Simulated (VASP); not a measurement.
# SrInSn (SrInSn in the AlB2 type) (P-6m2) in VASP: single point with PBE

Aim: the single point of SrInSn (SrInSn in the AlB2 type) with PBE.

Everything below comes from runs of VASP 6.6.1. Logs are shortened: lines on timing, memory, paths and dates and some standing lists are left out, and cuts for length are marked.

### Step 1. The cell of the first run

Symmetry: P-6m2, No. 187, hexagonal system. Conventional cell: a = 4.935 Å, b = 4.935 Å, c = 5.182 Å, α = 90.00°, β = 90.00°, γ = 120.00°. Within 5.2 Å of Sr (site symmetry -6m2) lie 6 In at 3.85 Å and 6 Sn at 3.85 Å and 8 Sr at 4.93 to 5.18 Å. Sn (site symmetry -6m2) has 3 In at 2.85 Å and 6 Sr at 3.85 Å within 3.9 Å. Within 3.9 Å of In (site symmetry -6m2) lie 3 Sn at 2.85 Å and 6 Sr at 3.85 Å.

### Step 2. Single point, PBE

INCAR reads:

```
  PREC = Accurate
  ENCUT = 520
  EDIFF = 1E-7
  ISMEAR = 0
  SIGMA = 0.1
  LREAL = False
  LASPH = True
  NELM = 100
  ALGO = Normal
  ISIF = 2
  LWAVE = False
  LCHARG = False
  GGA = PE
  NBANDS = 26
```

KPOINTS reads:

```
Automatic mesh
0
Gamma
  6 6 4
```

POSCAR reads:

```
SrInSn
1.0
    4.9349800000      0.0000000000      0.0000000000
   -2.4674900000      4.2738200000      0.0000000000
    0.0000000000      0.0000000000      5.1817300000
Sr Sn In
1 1 1
Direct
    0.0000000000      0.0000000000      0.0000000000
    0.3333333300      0.6666666700      0.5000000000
    0.6666666700      0.3333333300      0.5000000000
```

Potentials or basis: VASP PAW PBE potentials, release 64 (Sr_sv, Sn_d, In_d).

Launch:

```
> cat potpaw_PBE.64/Sr_sv/POTCAR potpaw_PBE.64/Sn_d/POTCAR potpaw_PBE.64/In_d/POTCAR > POTCAR
> mpirun -np 1 vasp_std > vasp.out
```

OUTCAR:

```text
PREC = Accurate
   ENCUT = 520
   EDIFF = 1E-7
   ISMEAR = 0
   LREAL = False
   LASPH = True
   NELM = 100
   ISIF = 2
   GGA = PE

 ion  position               nearest neighbor table
   1  0.000  0.000  0.000-   2 3.85   3 3.85   2 3.85   3 3.85   3 3.85   3 3.85   2 3.85   2 3.85
                             3 3.85   3 3.85   2 3.85   2 3.85
   2  0.333  0.667  0.500-   3 2.85   3 2.85   3 2.85   1 3.85   1 3.85   1 3.85   1 3.85   1 3.85
                             1 3.85
   3  0.667  0.333  0.500-   2 2.85   2 2.85   2 2.85   1 3.85   1 3.85   1 3.85   1 3.85   1 3.85
                             1 3.85

  LATTYP: Found a hexagonal cell.
 ALAT       =     4.9349800000
 C/A-ratio  =     1.0500002026

  Lattice vectors:

 A1 = (   4.9349800000,   0.0000000000,   0.0000000000)
 A2 = (  -2.4674900000,   4.2738200000,   0.0000000000)
 A3 = (   0.0000000000,   0.0000000000,   5.1817300000)

Analysis of symmetry for initial positions (statically):
=====================================================================
 Subroutine PRICEL returns:
 Original cell was already a primitive cell.

 Routine SETGRP: Setting up the symmetry group for a
 hexagonal supercell.

 Subroutine GETGRP returns: Found 12 space group operations
 (whereof 12 operations were pure point group operations)
 out of a pool of 24 trial point group operations.

The static configuration has the point symmetry D_3h.

Analysis of symmetry for dynamics (positions and initial velocities):
=====================================================================
 Subroutine PRICEL returns:
 Original cell was already a primitive cell.

 Routine SETGRP: Setting up the symmetry group for a
 hexagonal supercell.

 Subroutine GETGRP returns: Found 12 space group operations
 (whereof 12 operations were pure point group operations)
 out of a pool of 24 trial point group operations.

The dynamic configuration has the point symmetry D_3h.

 Subroutine INISYM returns: Found 12 space group operations
 (whereof 12 operations are pure point group operations),
 and found     1 'primitive' translations

----------------------------------------------------------------------------------------

                                     Primitive cell

  volume of cell :     109.2890

  direct lattice vectors                    reciprocal lattice vectors
     4.934980000  0.000000000  0.000000000     0.202635066  0.116991357  0.000000000
    -2.467490000  4.273820000  0.000000000     0.000000000  0.233982713  0.000000000
     0.000000000  0.000000000  5.181730000     0.000000000  0.000000000  0.192985740

  length of vectors
     4.934980000  4.934981691  5.181730000     0.233982794  0.233982713  0.192985740

  position of ions in fractional coordinates (direct lattice)
     0.000000000  0.000000000  0.000000000
     0.333333330  0.666666670  0.500000000
     0.666666670  0.333333330  0.500000000

  ion indices of the primitive-cell ions
   primitive index   ion index
                 1           1
                 2           2
                 3           3

----------------------------------------------------------------------------------------

 KPOINTS: Automatic mesh

Automatic generation of k-mesh.
 Grid dimensions read from file:
 generate k-points for:    6    6    4

 Generating k-lattice:

  Cartesian coordinates                     Fractional coordinates (reciprocal lattice)
     0.033772511  0.019498559  0.000000000     0.166666667  0.000000000  0.000000000
     0.000000000  0.038997119  0.000000000     0.000000000  0.166666667  0.000000000
     0.000000000  0.000000000  0.048246435     0.000000000  0.000000000  0.250000000

  Length of vectors
     0.038997132  0.038997119  0.048246435

  Shift w.r.t. Gamma in fractional coordinates (k-lattice)
     0.000000000  0.000000000  0.000000000

 Subroutine IBZKPT returns following result:
 ===========================================

 Found     21 irreducible k-points:

 Following reciprocal coordinates:
            Coordinates               Weight
  0.000000  0.000000  0.000000      1.000000
  0.166667  0.000000  0.000000      6.000000
  0.333333  0.000000  0.000000      6.000000
  0.500000  0.000000  0.000000      3.000000
  0.166667  0.166667  0.000000      6.000000
  0.333333  0.166667  0.000000     12.000000
[... 13 lines left out ...]
  0.333333  0.166667  0.500000     12.000000
  0.333333  0.333333  0.500000      2.000000
   k-points           NKPTS =     21   k-points in BZ     NKDIM =     21   number of bands    NBANDS=     26
   number of dos      NEDOS =    301   number of ions     NIONS =      3
   total plane-waves  NPLWV =  64000
   dimension x,y,z NGX =    40 NGY =   40 NGZ =   40
   dimension x,y,z NGXF=    80 NGYF=   80 NGZF=   80
   ions per type =               1   1   1
   NGX,Y,Z   is equivalent  to a cutoff of  13.47, 13.47, 12.83 a.u.
   NGXF,Y,Z  is equivalent  to a cutoff of  26.95, 26.95, 25.67 a.u.
 SYSTEM =  unknown system
   PREC   = accura    normal or accurate (medium, high low for compatibility)
   ISTART =      0    job   : 0-new  1-cont  2-samecut
   ICHARG =      2    charge: 1-file 2-atom 10-const
   ISPIN  =      1    spin polarized calculation?
   LNONCOLLINEAR =      F non collinear calculations
   LSORBIT =      F    spin-orbit coupling
   LASPH  =      T    aspherical Exc in radial PAW
   ENCUT  =  520.0 eV  38.22 Ry    6.18 a.u.   9.18  9.18  9.63*2*pi/ulx,y,z
   NELM   =    100;   NELMIN=  2; NELMDL= -5     # of ELM steps
   EDIFF  = 0.1E-06   stopping-criterion for ELM
   LREAL  =      F    real-space projection
   EDIFFG = 0.1E-05   stopping-criterion for IOM
   NSW    =      0    number of steps for IOM
   IBRION =     -1    ionic relax: 0-MD 1-quasi-New 2-CG
   NFREE  =      0    steps in history (QN), initial steepest desc. (CG)
   ISIF   =      2    stress and relaxation
   ISYM   =      2    0-nonsym 1-usesym 2-fastsym
   POTIM  = 0.5000    time-step for ionic-motion
   TEBEG  =    0.0;   TEEND  =   0.0 temperature during run
   PSTRESS=    0.0 pullay stress
   NELECT =      37.0000    total number of electrons
   NUPDOWN=      -1.0000    fix difference up-down
   EMIN   =  10.00;   EMAX   =-10.00  energy-range for DOS
   EFERMI =   0.00;   METHOD = LEGACY
   ISMEAR =     0;   SIGMA  =   0.10  broadening in eV -4-tet -1-fermi 0-gaus
   EFERMI_NEDOS =   21; number of points for ismear=-14 and -15
   IALGO  =     38    algorithm
   IMIX   =      4    mixing-type and parameters
     AMIX     =   0.40;   BMIX     =  1.00
     AMIX_MAG =   1.60;   BMIX_MAG =  1.00
  volume/ion in A,a.u.               =      36.43       245.84
  Fermi-wavevector in a.u.,A,eV,Ry     =   1.140994  2.156166 17.712973  1.301867
  Thomas-Fermi vector in A             =   2.277695
   LORBIT       =      0    0 simple, 1 ext, 2 COOP (PROOUT), +10 PAW based schemes
   GGA     = PE    functional components
   LHFCALC =     F    Hartree Fock is set to
   AEXX    =    0.0000 exact exchange contribution
   IVDW    =     0    specifies the selected vdW correction
   LEPSILON=     F    determine dielectric tensor
   LRPA    =     F    only Hartree local field effects (RPA)
 non-spin polarized calculation
 Gauss-broadening in eV      SIGMA  =   0.10
  energy-cutoff  :      520.00
  volume of cell :      109.29
 maximum number of plane-waves:      2960
 NGX is ok and might be reduce to    40
   NGX = 19   NGY = 19   NGZ = 19

 number of electron      36.9999989 magnetization

 Free energy of the ion-electron system (eV)
  ---------------------------------------------------
  ext. energy  EPLUGINS =         0.00000000
  ---------------------------------------------------
  free energy    TOTEN  =        -9.19149754 eV

  energy without entropy =       -9.17593771  energy(sigma->0) =       -9.18371763

 E-fermi :   4.3432     XC(G=0):  -8.6983

 val. band max:        4.3115638398   @ k =   0.3333   0.1667   0.2500
 cond. band min:       4.3531931669   @ k =   0.3333   0.0000   0.2500
 fundamental gap:      0.0416293271
 Fermi energy:         4.3432008444

 k-point     1 :       0.0000    0.0000    0.0000
  band No.  band energies     occupation
      1     -32.1109      2.00000
      2     -16.9928      2.00000
      3     -16.9928      2.00000
      4     -16.9227      2.00000
      5     -16.9197      2.00000
      6     -16.9197      2.00000
[... 18 lines left out ...]
     25       7.5972      0.00000
     26       8.0968      0.00000

 k-point     2 :       0.1667    0.0000    0.0000
  band No.  band energies     occupation
      1     -32.1107      2.00000
      2     -16.9943      2.00000
      3     -16.9931      2.00000
      4     -16.9218      2.00000
      5     -16.9201      2.00000
      6     -16.9199      2.00000
[... 18 lines left out ...]
     25       7.6814      0.00000
     26       8.5630      0.00000

 k-point     3 :       0.3333    0.0000    0.0000
  band No.  band energies     occupation
      1     -32.1101      2.00000
      2     -16.9973      2.00000
      3     -16.9936      2.00000
      4     -16.9208      2.00000
      5     -16.9202      2.00000
      6     -16.9201      2.00000
[... 18 lines left out ...]
     25       8.1765      0.00000
     26       9.1988      0.00000

 k-point     4 :       0.5000    0.0000    0.0000
  band No.  band energies     occupation
      1     -32.1098      2.00000
      2     -16.9988      2.00000
      3     -16.9938      2.00000
      4     -16.9212      2.00000
      5     -16.9204      2.00000
      6     -16.9193      2.00000
[... 18 lines left out ...]
     25       8.2676      0.00000
     26      10.2682      0.00000
[... 409 lines left out ...]
      1     -32.1100      2.00000
      2     -16.9965      2.00000
      3     -16.9934      2.00000
      4     -16.9210      2.00000
      5     -16.9206      2.00000
      6     -16.9193      2.00000
[... 18 lines left out ...]
     25       8.5783      0.00000
     26       8.7883      0.00000

 k-point    20 :       0.3333    0.1667    0.5000
  band No.  band energies     occupation
      1     -32.1096      2.00000
      2     -16.9987      2.00000
      3     -16.9941      2.00000
      4     -16.9213      2.00000
      5     -16.9208      2.00000
      6     -16.9180      2.00000
[... 18 lines left out ...]
     25       8.6880      0.00000
     26       9.1278      0.00000

 k-point    21 :       0.3333    0.3333    0.5000
  band No.  band energies     occupation
      1     -32.1094      2.00000
      2     -16.9992      2.00000
      3     -16.9947      2.00000
      4     -16.9212      2.00000
      5     -16.9210      2.00000
      6     -16.9176      2.00000
[... 18 lines left out ...]
     25       8.7315      0.00000
     26       9.3642      0.00000

------------------------ aborting loop because EDIFF is reached ----------------------------------------

  FORCE on cell =-STRESS in cart. coord.  units (eV):
  Direction    XX          YY          ZZ          XY          YZ          ZX
  --------------------------------------------------------------------------------------
  -------------------------------------------------------------------------------------
  Total       -0.9390655     -0.9390664     -2.0184151      0.0000000     -0.0000000      0.0000000
  in kB      -13.7667068    -13.7667194    -29.5899790      0.0000000     -0.0000000      0.0000000
  external PRESSURE =     -19.0411351 kB  Pullay stress =       0.0000000 kB

 VOLUME and BASIS-vectors are now :
 -----------------------------------------------------------------------------
  energy-cutoff  :      520.00
  volume of cell :      109.29
      direct lattice vectors                 reciprocal lattice vectors
     4.934980000  0.000000000  0.000000000     0.202635066  0.116991357  0.000000000
    -2.467490000  4.273820000  0.000000000     0.000000000  0.233982713  0.000000000
     0.000000000  0.000000000  5.181730000     0.000000000  0.000000000  0.192985740

 POSITION                                       TOTAL-FORCE (eV/Angst)
 -----------------------------------------------------------------------------------
      0.00000      0.00000      0.00000        -0.000000      0.000000      0.000000
     -0.00000      2.84921      2.59086        -0.000000     -0.000000      0.000000
      2.46749      1.42461      2.59086         0.000000      0.000000      0.000000
 -----------------------------------------------------------------------------------
    total drift:                                0.000003     -0.000004     -0.000000

  FREE ENERGIE OF THE ION-ELECTRON SYSTEM (eV)
  ---------------------------------------------------
  free  energy   TOTEN  =        -9.1914975435 eV

  energy  without entropy=       -9.1759377135  energy(sigma->0) =       -9.18371763
```

It took 46 s on 1 thread of Intel Xeon Platinum 8488C (Sapphire Rapids), shared host; peak memory 0.27 GiB.

Results:

* Free energy: -9.1915 eV
* Pressure: -1.9 GPa
* Band gap on the k mesh: zero (an odd number of electrons rules out a gap without spin polarisation)

Stress tensor (GPa, compression positive):
```
-1.38  0.00  0.00
 0.00 -1.38  0.00
 0.00  0.00 -2.96
```

Levels at points of the mesh, in eV from the Fermi level:
```tsv
k point	band 16	band 17	band 18	band 19	band 20	band 21	band 22	band 23
(0.00, 0.00, 0.00)	-1.31	-1.27	-0.91	-0.91	0.33	2.42	2.42	2.56
(0.50, 0.00, 0.00)	-5.80	-1.87	-0.75	-0.53	1.53	2.02	2.86	2.92
(0.00, 0.00, 0.50)	-3.48	-0.92	-0.50	-0.50	1.31	1.31	2.32	2.32
(0.50, 0.00, 0.50)	-5.47	-2.04	-1.63	-0.99	0.44	2.78	4.01	4.10
```

Caveat: spin-orbit coupling is left out, which moves the levels of the heavy elements.
